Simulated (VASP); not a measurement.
```
CELL_PARAMETERS angstrom
      0.00000     2.22317     2.22317
      2.22317     0.00000     2.22317
      2.22317     2.22317     0.00000
ATOMIC_POSITIONS crystal
  Ta 0.00000 0.00000 0.00000
  C  0.50000 0.50000 0.50000
```

Calculation: SCAN meta-GGA with spin-orbit coupling, VASP's PBE PAW potentials (set 64) (plane waves; VASP 6.6.1). Numerical set-up: 520 eV cut-off, 13×13×13 Γ-centred mesh, Gaussian smearing of 0.050 eV, potentials Ta_pv C.

Give the energies of bands 9 to 21 at the high-symmetry points, in eV from the Fermi level.

```csv
band,Γ,X,U,L,W
9,-1.53,-4.92,-6.26,-9.24,-5.68
10,-1.53,-4.92,-6.26,-9.24,-5.68
11,-1.53,-4.71,-5.12,-5.91,-5.51
12,-1.53,-4.71,-5.12,-5.91,-5.51
13,-1.16,-2.04,-4.06,-5.79,-4.93
14,-1.16,-2.04,-4.06,-5.79,-4.93
15,-0.68,-1.62,-0.64,2.79,1.70
16,-0.68,-1.62,-0.64,2.79,1.70
17,-0.44,2.59,3.25,2.82,1.74
18,-0.44,2.59,3.25,2.82,1.74
19,-0.44,4.03,4.20,3.95,4.25
20,-0.44,4.03,4.20,3.95,4.25
21,0.63,4.51,6.47,5.75,5.03
```

It has no gap at this level: it comes out as a metal or semimetal.

The structure comes from a measured TaC entry (Fm-3m) of the Crystallography Open Database, whose conditions weren't checked. It was relaxed first.
